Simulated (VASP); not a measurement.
# Ti23O48 (a cell with a defect) in VASP: single point with PBEsol

Aim: the single point of Ti23O48 (a cell with a defect) with PBEsol.

Program: VASP 6.6.1. These are calculated values, not measurements. Logs are shortened: lines on timing, memory, paths and dates and some standing lists are left out, and cuts for length are marked.

## (1) The cell of the first run

The cell holds a defect, 71 atoms: a = 9.183 Å, b = 9.183 Å, c = 8.817 Å, α = 90.00°, β = 90.00°, γ = 90.00°.

## (2) Single point, PBEsol

INCAR reads:

```
SYSTEM = Ti23O48
PREC = Accurate
ENCUT = 520
EDIFF = 1E-7
ISMEAR = -1
SIGMA = 0.05
LREAL = Auto
LASPH = .True.
NELM = 100
ALGO = Normal
ISIF = 2
LWAVE = .False.
LCHARG = .False.
GGA = PS
NELECT = 568.0
ISYM = 0
NBANDS = 323
```

KPOINTS reads:

```
Automatic mesh
0
Gamma
  1 1 1
  0.25 0.25 0.25
```

POSCAR reads:

```
Ti23O48
1.0
    9.1828280000      0.0000000000      0.0000000000
    0.0000000000      9.1828280000      0.0000000000
    0.0000000000      0.0000000000      8.8166120000
Ti O
23 48
Direct
    0.0005840000      0.9996780000      0.0059160000
    0.0005800000      0.9998310000      0.3391790000
    0.0006860000      0.9999710000      0.6722070000
    0.0006490000      0.4997460000      0.9999370000
    0.0005210000      0.4997280000      0.3337010000
    0.9997580000      0.4993110000      0.6674690000
    0.5005710000      0.9998220000      0.9999280000
    0.5005190000      0.9995930000      0.3336550000
    0.4996930000      0.9993040000      0.6674370000
    0.5001700000      0.4993190000      0.0115020000
    0.5011270000      0.5003230000      0.6544480000
    0.2561190000      0.2552470000      0.1722550000
    0.2566440000      0.2560180000      0.4957020000
    0.2467160000      0.2461350000      0.8336970000
    0.2564370000      0.7446280000      0.1667980000
    0.2554850000      0.7437690000      0.4999340000
    0.2554190000      0.7441530000      0.8333900000
    0.7455240000      0.2555760000      0.1668460000
    0.7444910000      0.2547420000      0.4999160000
    0.7449570000      0.2546080000      0.8333920000
    0.7444760000      0.7435620000      0.1708040000
    0.7450180000      0.7444220000      0.4941930000
    0.7543060000      0.7537510000      0.8328730000
    0.1528840000      0.1520230000      0.9979700000
    0.1519780000      0.1511820000      0.3325550000
    0.1531870000      0.1524240000      0.6676460000
    0.1465290000      0.6547010000      0.9975340000
    0.1513170000      0.6517060000      0.3326890000
    0.1465270000      0.6547670000      0.6682830000
    0.6555530000      0.1456980000      0.9975030000
    0.6525530000      0.1504770000      0.3327550000
    0.6554950000      0.1458060000      0.6683050000
    0.6534850000      0.6527180000      0.9987990000
    0.6581790000      0.6573690000      0.3330340000
    0.6537040000      0.6527300000      0.6668010000
    0.3475060000      0.3467790000      0.9988770000
    0.3429160000      0.3421940000      0.3331140000
    0.3477410000      0.3468900000      0.6669840000
    0.3454190000      0.8538310000      0.9974650000
    0.3485920000      0.8490310000      0.3330050000
    0.3455230000      0.8538450000      0.6682290000
    0.8545570000      0.3446810000      0.9974680000
    0.8498050000      0.3477730000      0.3331030000
    0.8544620000      0.3448770000      0.6682350000
    0.8480070000      0.8472590000      0.9981780000
    0.8491170000      0.8484190000      0.3326600000
    0.8481870000      0.8474620000      0.6678560000
    0.0988370000      0.4035130000      0.1662980000
    0.0988830000      0.4035750000      0.4994920000
    0.1007020000      0.4046610000      0.8329380000
    0.0977270000      0.9025490000      0.1654510000
    0.0977000000      0.9027370000      0.5002850000
    0.0980420000      0.9022750000      0.8326550000
    0.6074660000      0.3930670000      0.1464060000
    0.6071150000      0.3928750000      0.5192200000
    0.6004890000      0.3998680000      0.8327810000
    0.5966360000      0.9013390000      0.1663080000
    0.5968350000      0.9015470000      0.4995880000
    0.5956100000      0.8995610000      0.8328700000
    0.4043690000      0.0981090000      0.1662960000
    0.4043220000      0.0981230000      0.4993990000
    0.4054300000      0.0999880000      0.8329600000
    0.3939970000      0.6066820000      0.1464610000
    0.3936840000      0.6065370000      0.5193730000
    0.4005850000      0.5997520000      0.8329150000
    0.9033470000      0.0970200000      0.1654230000
    0.9034660000      0.0969470000      0.5003490000
    0.9031090000      0.0973540000      0.8326250000
    0.9021390000      0.5958950000      0.1663580000
    0.9024270000      0.5961610000      0.4995090000
    0.9003550000      0.5948940000      0.8329490000
```

Potentials or basis: VASP PAW PBE potentials, release 64 (Ti_sv, O).

On the command line:

```bash
$ cat potpaw_PBE.64/Ti_sv/POTCAR potpaw_PBE.64/O/POTCAR > POTCAR
$ mpirun -np 1 vasp_std > vasp.out
```

OUTCAR:

```text
SYSTEM = Ti23O48
   PREC = Accurate
   ENCUT = 520
   EDIFF = 1E-7
   ISMEAR = -1
   LREAL = Auto
   LASPH = .True.
   NELM = 100
   ISIF = 2
   GGA = PS
   NELECT = 568.0
   ISYM = 0

 ion  position               nearest neighbor table
   1  0.001  1.000  0.006-  51 1.89  66 1.89  24 1.98  45 1.98  53 1.98  68 1.98
   2  0.001  1.000  0.339-  52 1.90  67 1.90  25 1.97  46 1.97  51 1.98  66 1.99
   3  0.001  1.000  0.672-  68 1.90  53 1.90  67 1.97  52 1.97  26 1.98  47 1.98
   4  0.001  0.500  1.000-  48 1.94  69 1.94  50 1.94  71 1.94  27 1.95  42 1.96
   5  0.001  0.500  0.334-  49 1.93  70 1.93  69 1.94  48 1.94  43 1.97  28 1.97
   6  1.000  0.499  0.667-  71 1.93  50 1.93  70 1.94  44 1.95  49 1.95  29 1.96
   7  0.501  1.000  1.000-  60 1.94  57 1.94  62 1.94  59 1.94  30 1.95  39 1.96
   8  0.501  1.000  0.334-  58 1.93  61 1.93  57 1.94  60 1.94  40 1.96  31 1.97
   9  0.500  0.999  0.667-  62 1.93  59 1.93  61 1.95  41 1.95  58 1.95  32 1.96
  10  0.500  0.499  0.012-  54 1.83  63 1.83  36 1.98  33 1.99  56 2.04  65 2.04
  11  0.501  0.500  0.654-  55 1.83  64 1.83  35 1.98  38 2.00  56 2.04  65 2.04
  12  0.256  0.255  0.172-  37 1.81  36 1.94  25 1.96  60 1.98  48 1.99  24 2.04  13 2.85
  13  0.257  0.256  0.496-  37 1.82  38 1.92  25 1.98  49 1.98  61 1.99  26 2.03  12 2.85
  14  0.247  0.246  0.834-  24 1.89  26 1.90  36 1.96  38 1.97  50 1.98  62 1.98
  15  0.256  0.745  0.167-  63 1.80  40 1.94  28 1.95  39 1.98  27 1.98  51 2.06
  16  0.255  0.744  0.500-  64 1.80  28 1.95  40 1.96  29 1.97  41 1.98  52 2.06
  17  0.255  0.744  0.833-  65 1.88  27 1.94  39 1.95  29 1.95  41 1.95  53 2.05
[... 40 lines left out ...]
  58  0.597  0.902  0.500-   8 1.93   9 1.95  22 1.98
  59  0.596  0.900  0.833-   9 1.93   7 1.94  23 1.98
  60  0.404  0.098  0.166-   7 1.94   8 1.94  12 1.98
  61  0.404  0.098  0.499-   8 1.93   9 1.95  13 1.99
  62  0.405  0.100  0.833-   9 1.93   7 1.94  14 1.98
  63  0.394  0.607  0.146-  15 1.80  10 1.83
  64  0.394  0.607  0.519-  16 1.80  11 1.83
  65  0.401  0.600  0.833-  17 1.88  11 2.04  10 2.04
  66  0.903  0.097  0.165-   1 1.89   2 1.99  18 2.05
  67  0.903  0.097  0.500-   2 1.90   3 1.97  19 2.06
  68  0.903  0.097  0.833-   3 1.90   1 1.98  20 2.05
  69  0.902  0.596  0.166-   4 1.94   5 1.94  21 1.98
  70  0.902  0.596  0.500-   5 1.93   6 1.94  22 1.99
  71  0.900  0.595  0.833-   6 1.93   4 1.94  23 1.98

IMPORTANT INFORMATION: All symmetrisations will be switched off!
NOSYMM: (Re-)initialisation of all symmetry stuff for point group C_1.

----------------------------------------------------------------------------------------

                                     Primitive cell

  volume of cell :     743.4549

  direct lattice vectors                    reciprocal lattice vectors
     9.182828000  0.000000000  0.000000000     0.108898914  0.000000000  0.000000000
     0.000000000  9.182828000  0.000000000     0.000000000  0.108898914  0.000000000
     0.000000000  0.000000000  8.816612000     0.000000000  0.000000000  0.113422253

[... 213 lines left out ...]
   EMIN   =  10.00;   EMAX   =-10.00  energy-range for DOS
   EFERMI =   0.00;   METHOD = LEGACY
   ISMEAR =    -1;   SIGMA  =   0.05  broadening in eV -4-tet -1-fermi 0-gaus
   EFERMI_NEDOS =   21; number of points for ismear=-14 and -15
   IALGO  =     38    algorithm
   IMIX   =      4    mixing-type and parameters
     AMIX     =   0.40;   BMIX     =  1.00
     AMIX_MAG =   1.60;   BMIX_MAG =  1.00
  volume/ion in A,a.u.               =      10.47        70.66
  Fermi-wavevector in a.u.,A,eV,Ry     =   1.496601  2.828166 30.474532  2.239815
  Thomas-Fermi vector in A             =   2.608597
   LORBIT       =      0    0 simple, 1 ext, 2 COOP (PROOUT), +10 PAW based schemes
   GGA     = PS    functional components
   LHFCALC =     F    Hartree Fock is set to
   AEXX    =    0.0000 exact exchange contribution
   IVDW    =     0    specifies the selected vdW correction
   LEPSILON=     F    determine dielectric tensor
   LRPA    =     F    only Hartree local field effects (RPA)
 non-spin polarized calculation
  energy-cutoff  :      520.00
  volume of cell :      743.45
 maximum number of plane-waves:     20027
 NGX is ok and might be reduce to    70
   NGX = 35   NGY = 35   NGZ = 33

 number of electron     567.9999958 magnetization

 Free energy of the ion-electron system (eV)
  ---------------------------------------------------
  ext. energy  EPLUGINS =         0.00000000
  ---------------------------------------------------
  free energy    TOTEN  =      -633.46599563 eV

  energy without entropy =     -633.46599562  energy(sigma->0) =     -633.46599563

 E-fermi :   5.4103     XC(G=0): -11.6609

 val. band max:        4.3897662816   @ k =  -0.2500  -0.2500   0.2500
 cond. band min:       6.4294971276   @ k =   0.2500   0.2500   0.2500
 fundamental gap:      2.0397308460
 Fermi energy:         5.4102578077

 k-point     1 :       0.2500    0.2500    0.2500
  band No.  band energies     occupation
      1     -52.2590      2.00000
      2     -52.2589      2.00000
      3     -52.2049      2.00000
      4     -52.2047      2.00000
      5     -52.1817      2.00000
      6     -52.1815      2.00000
[... 1185 lines left out ...]
    295       6.9611      0.00000
    296       6.9646      0.00000
 [bands above 296 left out]

------------------------ aborting loop because EDIFF is reached ----------------------------------------

  FORCE on cell =-STRESS in cart. coord.  units (eV):
  Direction    XX          YY          ZZ          XY          YZ          ZX
  --------------------------------------------------------------------------------------
  -------------------------------------------------------------------------------------
  Total       52.3527107     52.3007758     48.4963275     -2.4560200      0.0779560      0.0147854
  in kB      112.8223463    112.7104243    104.5116745     -5.2928288      0.1679985      0.0318632
  external PRESSURE =     110.0148150 kB  Pullay stress =       0.0000000 kB

 VOLUME and BASIS-vectors are now :
 -----------------------------------------------------------------------------
  energy-cutoff  :      520.00
  volume of cell :      743.45
      direct lattice vectors                 reciprocal lattice vectors
     9.182828000  0.000000000  0.000000000     0.108898914  0.000000000  0.000000000
     0.000000000  9.182828000  0.000000000     0.000000000  0.108898914  0.000000000
     0.000000000  0.000000000  8.816612000     0.000000000  0.000000000  0.113422253

 POSITION                                       TOTAL-FORCE (eV/Angst)
 -----------------------------------------------------------------------------------
      0.00536      9.17987      0.05216        -0.010481     -0.004664     -0.011652
      0.00533      9.18128      2.99041        -0.005665      0.000728      0.010802
      0.00630      9.18256      5.92659         0.004430     -0.002625     -0.047289
      0.00596      4.58908      8.81606        -0.007384     -0.007088     -0.001215
      0.00478      4.58892      2.94211         0.004540     -0.008719     -0.007750
      9.18061      4.58509      5.88482         0.003515     -0.000339     -0.002464
[... 63 lines left out ...]
      8.28683      5.47444      4.40398        -0.031939      0.009117     -0.008196
      8.26781      5.46281      7.34379         0.003824      0.024750      0.005194
 -----------------------------------------------------------------------------------
    total drift:                               -0.009088      0.018707      0.069880

  FREE ENERGIE OF THE ION-ELECTRON SYSTEM (eV)
  ---------------------------------------------------
  free  energy   TOTEN  =      -633.4659956295 eV

  energy  without entropy=     -633.4659956239  energy(sigma->0) =     -633.46599563
```

It took 45 min on 1 thread of AMD EPYC 7R43 (Zen 3), shared host; peak memory 1 GiB.

Results:

```yaml
Free_energy: -633.4660 eV
Largest_force: 0.123 eV/Å
```

Forces on the atoms (eV/Å):
```
Ti  -0.010 -0.005 -0.012
Ti  -0.006  0.001  0.011
Ti   0.004 -0.003 -0.047
Ti  -0.007 -0.007 -0.001
Ti   0.005 -0.009 -0.008
Ti   0.004  0.000 -0.002
Ti   0.000 -0.006 -0.004
Ti   0.006  0.005 -0.008
Ti   0.014  0.007  0.000
Ti   0.011  0.006 -0.091
Ti  -0.007 -0.014  0.063
Ti  -0.026 -0.025 -0.063
Ti  -0.042 -0.043  0.062
Ti   0.015  0.018 -0.004
Ti  -0.068  0.056 -0.017
Ti  -0.056  0.065  0.023
Ti  -0.023  0.026 -0.023
Ti   0.057 -0.064 -0.027
Ti   0.057 -0.051  0.028
Ti   0.030 -0.025 -0.018
Ti   0.028  0.035 -0.046
Ti   0.043  0.040  0.093
Ti  -0.015 -0.012 -0.005
O   -0.018 -0.015  0.007
O   -0.012 -0.011  0.008
O   -0.015 -0.018 -0.019
O   -0.013 -0.008  0.008
O   -0.017 -0.009  0.006
O   -0.017 -0.012  0.001
O   -0.012 -0.014  0.008
O   -0.015 -0.024  0.001
O   -0.016 -0.021  0.001
O   -0.030 -0.032 -0.036
O   -0.080 -0.083 -0.004
O   -0.029 -0.021  0.026
O    0.024  0.026 -0.020
O    0.088  0.086  0.003
O    0.023  0.028  0.038
O    0.018  0.019  0.001
O    0.008  0.016  0.005
O    0.003  0.005 -0.002
O    0.022  0.021  0.000
O    0.022  0.016 -0.002
O    0.013  0.009 -0.004
O    0.031  0.033  0.002
O    0.014  0.011 -0.009
O    0.006  0.003 -0.026
O    0.024 -0.004  0.007
O    0.020 -0.004 -0.002
O   -0.004 -0.027 -0.001
O    0.043 -0.044  0.026
O    0.041 -0.041 -0.006
O    0.038 -0.038  0.025
O   -0.037  0.028  0.068
O   -0.038  0.046 -0.070
O   -0.019  0.018  0.010
O    0.009 -0.023  0.003
O    0.002 -0.022 -0.008
O    0.023  0.006  0.005
O   -0.006  0.025  0.008
O   -0.008  0.021 -0.002
O   -0.026 -0.004  0.003
O    0.026 -0.032  0.072
O    0.046 -0.039 -0.071
O    0.022 -0.020 -0.004
O   -0.041  0.038  0.025
O   -0.040  0.041 -0.008
O   -0.040  0.035  0.024
O   -0.020  0.005  0.002
O   -0.032  0.009 -0.008
O    0.004  0.025  0.005
```

Levels at points of the mesh, in eV from the Fermi level:
| k point | band 280 | band 281 | band 282 | band 283 | band 284 | band 285 | band 286 | band 287 | band 288 | band 289 |
| --- | --- | --- | --- | --- | --- | --- | --- | --- | --- | --- |
| (0.25, 0.25, 0.25) | -1.50 | -1.40 | -1.36 | -1.34 | -1.02 | 1.02 | 1.09 | 1.24 | 1.35 | 1.37 |

Caveat: the k points lie up to 0.71 Å⁻¹ apart; the cell carries a net charge on a neutralising background, which shifts energy and pressure; the cell is charged against a uniform background, so pressure and absolute levels hang on convention; the PAW data sets were made with another functional, which shifts forces and pressure a little.
